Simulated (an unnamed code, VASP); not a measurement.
# WSe2 (2H WSe2 monolayer): VASP beside the unnamed code

One calculation is typed for both programs; each brings its own data sets. How far apart do they land? Of the first pair: The structure shown is the end of the unnamed-code relaxation below.

Method: plane waves, with VASP 6.6.1 beside it; PBE, in the unnamed code.

## (1) Set-up

The cell holds 3 atoms: 1 W and 2 Se. Cell: a = 3.320 Å, b = 3.320 Å, c = 16.650 Å, α = 90.0°, β = 90.0°, γ = 120.0°. As first built, before any earlier steps moved the atoms or strained the cell (in the runner's words): own sheet built from covalent radii; start for a relaxation. Vacuum lies along c.

## (2) the unnamed code: relaxation, PBE

The unnamed code runs on its default PAW (the set named soft_2) files.

This run makes the geometry at which the two programs are then compared.

Contents of input.yaml:

```yaml
crystal:
  lattice:
    - [3.3203677551, 0.0, 0.0]
    - [-1.6601838776, 2.8755228258, 0.0]
    - [0.0, 0.0, 16.65]
  atoms:
    - { symbol: W, position: [0.0, 0.0, 0.5] }
    - { symbol: Se, position: [0.3333333333, 0.6666666667, 0.6008166824] }
    - { symbol: Se, position: [0.3333333333, 0.6666666667, 0.3991833176] }
kpoints:
  mp_grid: { grid: [8, 8, 1] }
scf:
  occupations: { method: fermi_dirac, width: 0.05 }
  max_iter: 100
hamiltonian:
  xc: pbe
relax:
  adjacent_minimum: "off"
  f_tol: 0.01
  max_steps: 60
  cell: { fix: [c, alpha, beta] }
```

Command:

```console
dft run input.yaml --threads 4 --pin off --max-ram 10240MiB --backend cpu --events-out ev --progress --plain --runs-dir out
```

Numbers of over 12 decimals in the logs are rounded to 6 here.

Output:

```text
Engine: dft, aarch64-unknown-linux-gnu
Pseudopotentials: kind: paw
Pseudopotential: W, paw, valence charge 14, recommended cutoff 420 eV (normal), W.paw
Pseudopotential: Se, paw, valence charge 16, recommended cutoff 420 eV (normal), Se.paw
Functional definition: PBE
  parameter kappa = 0.804
  parameter beta = 0.066725
  exchange = pbe_x(kappa = kappa, mu = beta*pi^2/3)
  correlation = pbe_c(beta = beta)
Crystal: 3 atoms, lattice volume = 158.971 Å³
Basis set: ecut = 420 eV, 3163 PW (Γ), exchange–correlation on 48×48×240 points (8 copies of the dense FFT grid, shifted against one another)
Bands: 28, of which v1, the nominal top of the filled ones, is band 23 counted from 1 (22 counted from 0)
Symmetry: 12 space group operations
Space group: P-6m2 (ITA 187), of the structure as read, at distance tolerance 5.4e-5 Å
k-points: 10 of 64 (time reversal used)
Non-local potential: W, projectors of the file, l = 0: 3, l = 1: 2, l = 2: 2, l = 3: 1
Non-local potential: Se, projectors of the file, l = 0: 2, l = 1: 2, l = 2: 3, l = 3: 1
PAW form: soft (Blöchl's): semilocal exchange-correlation on the pseudo side does not see the compensation charge
PAW one-centre angular grid: W, 590 points (default); XC on 64 Gauss nodes
PAW one-centre angular grid: Se, 590 points (default); XC on 64 Gauss nodes
Initial density: superposition of atomic densities (neutral atoms: chi_scale 0, normalization atom), corrected by the library's trained network
Initial wavefunctions: pseudopotential atomic-orbital guess
Functional: x = pbe(κ = 0.804, μ = 0.219515), c = pbe(β = 0.066725)
SCF iter   1: F=—  HF=-21324.652074 eV  |F-HF|=—  |Δ(HF+E_count)|=         —  Δρ=2.89e-3  dr2=4.98e-3  ethr=1.77e-3  ⟨swp⟩=8.2  Hψ=1301  notcnv=0
preconditioner: auto → Resta (q_TF=auto, 2.219 Å⁻¹)  ε∞=3.1  [insulator: Δε(μ)=1.935 eV  Ē_g=8.691 eV  σ=0.050 eV  W_gap=1.00  n_scr=28 (ndim 8)  ℏωp=12.5 eV  f_vac=0.602  D(μ)=0.00/eV (n_scr^D=0)  ε∞_Penn≈3.1  vacuum switching on, ρ_ref=5.5e-3 e/Å³]
SCF iter   2: F=—  HF=-21324.656498 eV  |F-HF|=—  |Δ(HF+E_count)|=   4.42e-3  Δρ=1.59e-3  dr2=1.47e-3  ethr=1.08e-5  ⟨swp⟩=2.6  Hψ=519  notcnv=0  defer=5
SCF iter   3: F=—  HF=-21324.658746 eV  |F-HF|=—  |Δ(HF+E_count)|=   2.25e-3  Δρ=7.01e-4  dr2=9.77e-4  ethr=3.20e-6  ⟨swp⟩=2.0  Hψ=368  notcnv=0  defer=5
SCF iter   4: F=—  HF=-21324.658988 eV  |F-HF|=—  |Δ(HF+E_count)|=   2.42e-4  Δρ=8.74e-5  dr2=9.81e-6  ethr=2.12e-6  ⟨swp⟩=2.3  Hψ=361  notcnv=0  defer=5
SCF iter   5: F=—  HF=-21324.658927 eV  |F-HF|=—  |Δ(HF+E_count)|=   6.08e-5  Δρ=2.95e-5  dr2=1.63e-6  ethr=2.13e-8  ⟨swp⟩=2.0  Hψ=505  notcnv=0  defer=5
SCF iter   6: F=—  HF=-21324.658927 eV  |F-HF|=—  |Δ(HF+E_count)|=   1.87e-7  Δρ=6.54e-6  dr2=1.20e-7  ethr=3.54e-9  ⟨swp⟩=2.0  Hψ=365  notcnv=0  defer=5
SCF iter   7: F=-21324.658927 eV  HF=-21324.658927 eV  |F-HF|=2.10e-9  |Δ(HF+E_count)|=   3.46e-8  Δρ=2.17e-6  dr2=1.80e-8  ethr=2.17e-10  ⟨swp⟩=5.0  Hψ=1083  notcnv=0
SCF 1 converged in 7 iterations: F = -21324.658927 eV  dr2 = 1.80e-8
  greatest PAW one-centre occupation: 1.000 electrons in one spin orbital (limit 2), on the Se atom at site 2 (counted from 0), in its partial waves of l = 2
relax step   1: F+E_penalty+E_count = -21324.65892716 eV  Δ(F+E_penalty+E_count) = +0.000e0 eV  max|allowed force component| = 6.392e-3 eV/Å  Δτ_max = 0.0000 Å  P = -0.015 GPa  Ω = 158.971 Å³  fix = [c, alpha, beta]  reactions: c -0.022 GPa  (7 SCF iters, dr2 threshold 1.00e-7 eV, accepted)
Initial density: handed on by an earlier stage of this run
Initial wavefunctions: pseudopotential atomic-orbital guess (no wavefunctions were taken with the density)
iter 1 solved again at ethr=8.11e-8 eV; its pass at ethr=3.10e-3 eV (dr2=3.73e-5 eV) is discarded
SCF iter   1: F=—  HF=-21324.658991 eV  |F-HF|=—  |Δ(HF+E_count)|=         —  Δρ=2.16e-6  dr2=1.52e-8  ethr=8.11e-8  ⟨swp⟩=4.6  Hψ=2174  notcnv=0
preconditioner: auto → Resta (q_TF=auto, 2.219 Å⁻¹)  ε∞=3.1  [insulator: Δε(μ)=1.926 eV  Ē_g=8.696 eV  σ=0.050 eV  W_gap=1.00  n_scr=28 (ndim 8)  ℏωp=12.5 eV  f_vac=0.602  D(μ)=0.00/eV (n_scr^D=0)  ε∞_Penn≈3.1  vacuum switching on, ρ_ref=5.5e-3 e/Å³]
SCF iter   2: F=—  HF=-21324.658927 eV  |F-HF|=—  |Δ(HF+E_count)|=   6.34e-5  Δρ=1.29e-6  dr2=9.14e-9  ethr=3.30e-11  ⟨swp⟩=4.7  Hψ=807  notcnv=0
SCF iter   3: F=—  HF=-21324.658927 eV  |F-HF|=—  |Δ(HF+E_count)|=   6.03e-9  Δρ=9.46e-7  dr2=3.32e-9  ethr=1.99e-11  ⟨swp⟩=2.0  Hψ=343  notcnv=0
SCF iter   4: F=—  HF=-21324.658927 eV  |F-HF|=—  |Δ(HF+E_count)|=   4.34e-9  Δρ=6.76e-7  dr2=1.96e-9  ethr=7.21e-12  ⟨swp⟩=2.0  Hψ=354  notcnv=0
SCF iter   5: F=—  HF=-21324.658927 eV  |F-HF|=—  |Δ(HF+E_count)|=  3.71e-10  Δρ=1.47e-7  dr2=8.91e-11  ethr=4.26e-12  ⟨swp⟩=2.0  Hψ=334  notcnv=0
SCF iter   6: F=-21324.658927 eV  HF=-21324.658927 eV  |F-HF|=0.00e0  |Δ(HF+E_count)|=  4.37e-11  Δρ=3.28e-8  dr2=1.30e-12  ethr=1.00e-12  ⟨swp⟩=7.3  Hψ=1367  notcnv=0
SCF 2 converged in 6 iterations: F = -21324.658927 eV  dr2 = 1.30e-12
relax step   2: F+E_penalty+E_count = -21324.65892717 eV  Δ(F+E_penalty+E_count) = -1.086e-8 eV  max|allowed force component| = 6.396e-3 eV/Å  Δτ_max = 0.0000 Å  P = -0.015 GPa  Ω = 158.971 Å³  fix = [c, alpha, beta]  reactions: c -0.022 GPa  stress off target by 1.19e-2 GPa on what of the cell is left free  SCF on the basis re-selected at this cell (its energy is not comparable with the rows above)  (6 SCF iters)
basis re-selected at this cell: Δ(F+E_penalty+E_count) = -1.086e-8 eV, ΔP = +0.000 GPa vs the last step (what re-selecting the basis moved, of the pressure what is left beyond the Pulay correction that the steps carried, after the strain that the cell walked since its last selection, with what the two solves' SCF thresholds leave and, on support functions, any second-order correction that the steps lacked; it is no m [...]
SCF converged after 6 iterations
Free energy (F): -21324.658927 eV
Harris-Foulkes:  -21324.658927 eV  (|F-HF|=0.00e0)
Internal energy: -21324.658927 eV  (E = F + TS)
E sigma→0 (E₀):  -21324.658927 eV
Fermi energy:    2.479874 eV
--- Per-component energies (eV) ---
  E_band       = -1343.948710
  E_kinetic    = 687.576132
  E_local      = -31820.768727  (includes V_loc(G=0)·N_el)
  E_nonlocal   = -1189.875586
  E_hartree    = 15551.356638
  E_xc         = -475.598935
  E_vxc        = -435.505132  (∫ρ·V_xc dr)
  E_paw        = -12385.598001  (= ΣΔE_a)
  E_vpaw       = 311.912527  (= ΣTr[D̂ρ^β])
  E_aug_tail   = -0.001244  (compensation charges beyond the density's cutoff)
  E_ewald      = 8308.250796
  E_smearing   = -0.000000  (= −TS)
  E_closure    = -0.000000  (closes the sum)
  Σ components = -21324.658927   (vs F -21324.658927, Δ=0.00e0)
--- Forces (eV/Å), atoms counted from 1 ---
  atom   1  W     -0.00000000    -0.00000000    -0.00000000
  atom   2  Se     0.00000000     0.00000000    -0.00639645
  atom   3  Se     0.00000000     0.00000000     0.00639645
  max |Σ_I F_I| component: 1.39e-17 eV/Å
--- Stress (GPa, compression-positive) ---
       -0.011867       0.000000       0.000000
        0.000000      -0.011867      -0.000000
        0.000000      -0.000000      -0.021694
  P = ⅓ Tr σ = -0.0151 GPa (-0.151 kbar)
--- Relaxed structure (1 steps of the walk, 1 accepted, 1 SCFs on fresh bases) ---
  F+E_penalty+E_count = -21324.65892717 eV   max|allowed force component| = 6.396e-3 eV/Å   (the final SCF, on the basis selected at the relaxed cell)
  cell:  # Å, volume = 158.9708 Å³
    - [3.320368, 2.8867499975906776e-11, 0.0]
    - [-1.660184, 2.875523, 0.0]
    - [0.0, 0.0, 16.65]
  atoms:
    - { symbol: W, position: [0.0, -2.8783559898885975e-17, 0.5] }
    - { symbol: Se, position: [0.333333, 0.666667, 0.6008166824] }
    - { symbol: Se, position: [0.333333, 0.666667, 0.399183] }
```

It took 2.1 s on 4 threads of Arm Neoverse V1, shared host; peak memory 0.43 GiB.

## (3) VASP: single point, PBE, cell relaxed in part, pair 1

The same cell, functional, mesh and smearing now go to VASP, with its own data sets.

Lines of VASP's logs that name or quote its potential files are left out.

Contents of INCAR:

```
SYSTEM = WSe2
PREC = Accurate
ENCUT = 600
EDIFF = 1E-06
NELM = 120
ISMEAR = -1
SIGMA = 0.05
LREAL = .FALSE.
ALGO = Normal
GGA = PE
NBANDS = 15
LASPH = .TRUE.
LORBIT = 11
LWAVE = .FALSE.
LCHARG = .FALSE.
ISIF = 2
GGA_COMPAT = .FALSE.
EFERMI = MIDGAP
```

Contents of POSCAR:

```
WSe2
1.0
    3.3203677551      0.0000000000      0.0000000000
   -1.6601838776      2.8755228258      0.0000000000
    0.0000000000      0.0000000000     16.6500000000
W Se
1 2
Direct
    0.0000000000      0.0000000000      0.5000000000
    0.3333333333      0.6666666667      0.6008166824
    0.3333333333      0.6666666667      0.3991833176
```

Contents of KPOINTS:

```
Automatic mesh
0
Gamma
8 8 1
0 0 0
```

The projector-augmented-wave data sets are W and Se (PBE family, release 64).

Command:

```console
mpirun -np 1 vasp_std
```

Output:

```text
[banner, memory and clock lines left out]
running    1 mpi-ranks, on    1 nodes
 distrk:  each k-point on    1 cores,    1 groups
 distr:  one band on    1 cores,    1 groups

 POSCAR found type information on POSCAR W Se
 POSCAR found :  2 types and       3 ions
 LDA part: xc-table for (Slater+PW92), standard interpolation
 POSCAR, INCAR and KPOINTS ok, starting setup
 FFT: planning ... GRIDC
 FFT: planning ... GRID_SOFT
 FFT: planning ... GRID
 WAVECAR not read
 entering main loop
       N       E                     dE             d eps       ncg     rms          rms(c)
DAV:   1     0.120673409096E+03    0.12067E+03   -0.68214E+03   300   0.101E+03
DAV:   2    -0.998691657316E+01   -0.13066E+03   -0.12017E+03   462   0.190E+02
DAV:   3    -0.225125182459E+02   -0.12526E+02   -0.12285E+02   433   0.631E+01
DAV:   4    -0.227549548229E+02   -0.24244E+00   -0.24090E+00   363   0.103E+01
DAV:   5    -0.227594953007E+02   -0.45405E-02   -0.45373E-02   419   0.131E+00    0.210E+01
DAV:   6    -0.219216482481E+02    0.83785E+00   -0.25642E+00   457   0.115E+01    0.791E+00
DAV:   7    -0.217867163846E+02    0.13493E+00   -0.12616E+00   356   0.850E+00    0.526E+00
DAV:   8    -0.216785081315E+02    0.10821E+00   -0.17865E-01   419   0.366E+00    0.428E-01
DAV:   9    -0.216783243023E+02    0.18383E-03   -0.28362E-02   412   0.109E+00    0.238E-01
DAV:  10    -0.216771058941E+02    0.12184E-02   -0.19252E-03   405   0.303E-01    0.123E-01
DAV:  11    -0.216768552025E+02    0.25069E-03   -0.25836E-04   391   0.106E-01    0.671E-02
DAV:  12    -0.216765314199E+02    0.32378E-03   -0.28294E-04   412   0.853E-02    0.172E-02
DAV:  13    -0.216764884138E+02    0.43006E-04   -0.67308E-05   377   0.426E-02    0.292E-02
DAV:  14    -0.216765338585E+02   -0.45445E-04   -0.37822E-05   328   0.297E-02    0.980E-03
DAV:  15    -0.216766188825E+02   -0.85024E-04   -0.63313E-06   398   0.160E-02    0.133E-02
DAV:  16    -0.216766781258E+02   -0.59243E-04   -0.88883E-06   384   0.973E-03    0.489E-03
DAV:  17    -0.216767311305E+02   -0.53005E-04   -0.30352E-06   340   0.594E-03    0.238E-03
DAV:  18    -0.216767524197E+02   -0.21289E-04   -0.14981E-06   316   0.381E-03    0.191E-03
DAV:  19    -0.216767568205E+02   -0.44008E-05   -0.19834E-07   283   0.156E-03    0.623E-04
DAV:  20    -0.216767585217E+02   -0.17012E-05   -0.13435E-07   297   0.142E-03    0.324E-04
DAV:  21    -0.216767586213E+02   -0.99628E-07   -0.11506E-08   290   0.760E-04
   1 F= -.21676759E+02 E0= -.21676759E+02  d E =-.313439E-08
```

From OUTCAR (step 3):

```text
ion  position               nearest neighbor table
   1  0.000  0.000  0.500-   2 2.55   3 2.55   2 2.55   3 2.55   2 2.55   3 2.55
   2  0.333  0.667  0.601-   1 2.55   1 2.55   1 2.55
   3  0.333  0.667  0.399-   1 2.55   1 2.55   1 2.55

  LATTYP: Found a hexagonal cell.
 ALAT       =     3.3203677551
 C/A-ratio  =     5.0145047862

 Subroutine GETGRP returns: Found 12 space group operations
 (whereof 12 operations were pure point group operations)

The static configuration has the point symmetry D_3h.

 Found     10 irreducible k-points:

   k-points           NKPTS =     10   k-points in BZ     NKDIM =     10   number of bands    NBANDS=     15

   dimension x,y,z NGX =    28 NGY =   28 NGZ =  140
   dimension x,y,z NGXF=    56 NGYF=   56 NGZF=  280

   ENCUT  =  600.0 eV  44.10 Ry    6.64 a.u.   6.63  6.63 33.25*2*pi/ulx,y,z

   NELECT =      18.0000    total number of electrons

 k-points in reciprocal lattice and weights: Automatic mesh
   0.00000000  0.00000000  0.00000000       0.016
   0.12500000  0.00000000  0.00000000       0.094
   0.25000000  0.00000000  0.00000000       0.094
   0.37500000  0.00000000  0.00000000       0.094
   0.50000000  0.00000000  0.00000000       0.047
   0.12500000  0.12500000  0.00000000       0.094
   0.25000000  0.12500000  0.00000000       0.188
   0.37500000  0.12500000  0.00000000       0.188
   0.25000000  0.25000000  0.00000000       0.094
   0.37500000  0.25000000  0.00000000       0.094

 average (electrostatic) potential at core
       1 -47.0301       2 -59.4741       3 -59.4741

 E-fermi :  -0.4580

 k-point     1 :       0.0000    0.0000    0.0000
  band No.  band energies     occupation
    ...
      5      -3.5675      2.00000
      6      -3.3657      2.00000
      7      -2.4631      2.00000
      8      -2.4631      2.00000
      9      -1.5626      2.00000
     10       1.6703      0.00000
     11       1.6703      0.00000
     12       1.8332      0.00000
     13       1.8332      0.00000
     14       2.9634      0.00000
    ...

 k-point     2 :       0.1250    0.0000    0.0000
  band No.  band energies     occupation
    ...
      5      -3.8448      2.00000
      6      -3.3527      2.00000
      7      -2.8187      2.00000
      8      -2.4392      2.00000
      9      -1.6584      2.00000
     10       1.0921      0.00000
     11       1.2876      0.00000
     12       1.5618      0.00000
     13       2.0284      0.00000
     14       3.5111      0.00000
    ...

 k-point     3 :       0.2500    0.0000    0.0000
  band No.  band energies     occupation
    ...
      5      -4.8010      2.00000
      6      -3.4845      2.00000
      7      -2.8738      2.00000
      8      -2.8265      2.00000
      9      -2.1530      2.00000
     10       0.6893      0.00000
     11       1.1202      0.00000
     12       1.4837      0.00000
     13       2.6283      0.00000
     14       4.2737      0.00000
    ...

  Total       -0.1823466     -0.1823466     -0.1948136      0.0000000     -0.0000000     -0.0000000
  in kB       -1.8377691     -1.8377691     -1.9634171      0.0000000     -0.0000000     -0.0000000
  external PRESSURE =      -1.8796517 kB  Pullay stress =       0.0000000 kB

  energy-cutoff  :      600.00
  volume of cell :      158.97
      direct lattice vectors                 reciprocal lattice vectors
     3.320367755  0.000000000  0.000000000     0.301171459  0.173881423  0.000000000
    -1.660183878  2.875522826  0.000000000     0.000000000  0.347762845  0.000000000
     0.000000000  0.000000000 16.650000000     0.000000000  0.000000000  0.060060060

 POSITION                                       TOTAL-FORCE (eV/Angst)
 -----------------------------------------------------------------------------------
      0.00000      0.00000      8.32500         0.000000      0.000000      0.000000
     -0.00000      1.91702     10.00360        -0.000000     -0.000000     -0.056375
     -0.00000      1.91702      6.64640        -0.000000     -0.000000      0.056375
 -----------------------------------------------------------------------------------
    total drift:                                0.000000     -0.000000     -0.000000

  FREE ENERGIE OF THE ION-ELECTRON SYSTEM (eV)
  ---------------------------------------------------
  free  energy   TOTEN  =       -21.6767586213 eV

  energy  without entropy=      -21.6767586182  energy(sigma->0) =      -21.67675862

 total charge
# of ion       s       p       d       tot
------------------------------------------
    1        0.529   0.603   4.135   5.267
    2        1.474   2.343   0.065   3.882
    3        1.474   2.343   0.065   3.882
--------------------------------------------------
tot          3.478   5.288   4.265  13.031

[... 3 further parts left out ...]
```

## (4) Differences

Known differences besides the potentials themselves: the data sets hold 46 valence electrons in the unnamed code (on its default PAW (the set named soft_2) files) and 18 in VASP; the cutoff is 420 eV in the unnamed code and 600 eV in VASP; the unnamed code's pressure holds a Pulay correction, VASP's none. Total energies have different zeros and are not compared.

The two programs side by side:

| quantity | unnamed code | VASP | difference |
| --- | --- | --- | --- |
| pressure (GPa) | -0.02 | -0.19 | +0.17 |
| gap on the k mesh (eV) | 1.926 | 1.909 | +0.018 |

Forces (eV/Å; atoms numbered as in POSCAR):

```
atom       unnamed x, y, z          VASP x, y, z
  W1   0.000, 0.000, 0.000   0.000, 0.000, 0.000
 Se2  0.000, 0.000, -0.006  0.000, 0.000, -0.056
 Se3   0.000, 0.000, 0.006   0.000, 0.000, 0.056
```

The forces differ by 24 meV/Å r.m.s., where the r.m.s. force is 0.003 eV/Å in the unnamed code and 0.027 eV/Å in VASP: the atoms lie near their places of rest in the unnamed code, so a percentage would say little (all taken over all components). A gap on the mesh is an upper bound, since the band edges may lie between its points; neither run holds spin-orbit coupling, which can move the band edges of a compound of W. Where the cell holds vacuum, a pressure given here is an average over it and none of the material.

## (5) the unnamed code: relaxation, PBE

The two programs are compared at the cell with which this relaxation starts, whose forces are those of its first step.

The structure compared here is the start of the unnamed-code relaxation; VASP solves that cell, so the two are compared at the walk's first step.

Contents of input.yaml:

```yaml
crystal:
  lattice:
    - [3.59268, 0.0, 0.0]
    - [-1.79634, 3.111352, 0.0]
    - [0.0, 0.0, 16.65]
  atoms:
    - { symbol: W, position: [0.0, 0.0, 0.5] }
    - { symbol: Se, position: [0.33333333, 0.66666667, 0.60968215] }
    - { symbol: Se, position: [0.33333333, 0.66666667, 0.39031785] }
kpoints:
  mp_grid: { grid: [6, 6, 1] }
scf:
  occupations: { method: fermi_dirac, width: 0.05 }
  max_iter: 100
hamiltonian:
  xc: pbe
relax:
  adjacent_minimum: "off"
  f_tol: 0.05
  max_steps: 40
  cell: { fix: [c, alpha, beta] }
```

Command:

```console
dft run input.yaml --threads 4 --pin off --max-ram 10240MiB --backend cpu --events-out ev --progress --plain --runs-dir out
```

Output:

```text
[...]
Crystal: 3 atoms, lattice volume = 186.115 Å³
Basis set: ecut = 420 eV, 3583 PW (Γ), exchange–correlation on 50×50×240 points (8 copies of the dense FFT grid, shifted against one another)
Bands: 28, of which v1, the nominal top of the filled ones, is band 23 counted from 1 (22 counted from 0)
Symmetry: 12 space group operations
[...]
k-points: 7 of 36 (time reversal used)
[...]
P = ⅓ Tr σ = -0.0100 GPa (-0.100 kbar)
--- Relaxed structure (5 steps of the walk, 5 accepted, 1 SCFs on fresh bases) ---
[...]
cell:  # Å, volume = 158.9708 Å³
    - [3.320368, 0, 0.0]
    - [-1.660184, 2.875523, 0.0]
    - [0.0, 0.0, 16.65]
  atoms:
    - { symbol: W, position: [3.700743442989875e-17, 3.2895496857430804e-17, 0.500000] }
    - { symbol: Se, position: [0.333333, 0.666667, 0.600817] }
    - { symbol: Se, position: [0.333333, 0.666667, 0.399183] }
[key lines of the parts left out:]
SCF converged after 7 iterations
Free energy (F): -21324.656626 eV
Fermi energy:    2.470253 eV
```

It took 5.8 s on 4 threads of Arm Neoverse V1, shared host; peak memory 0.45 GiB.

(Continued in part 2 of 2.)

[Lines on the potential files, build, host, timing and source positions are cut from VASP's logs without a mark.]

[Logs are printed without paths, hosts, clocks, repeated set-up lines and the standing remarks that a program may print on its own settings, such as how far it seeks lower states.]

[Hosts, paths, dates, database ids (printed as entryN), source tags and the programs' standing remarks are cut or masked in the printed files.]

[VASP runs that did not converge can be left out without a line of their own.]
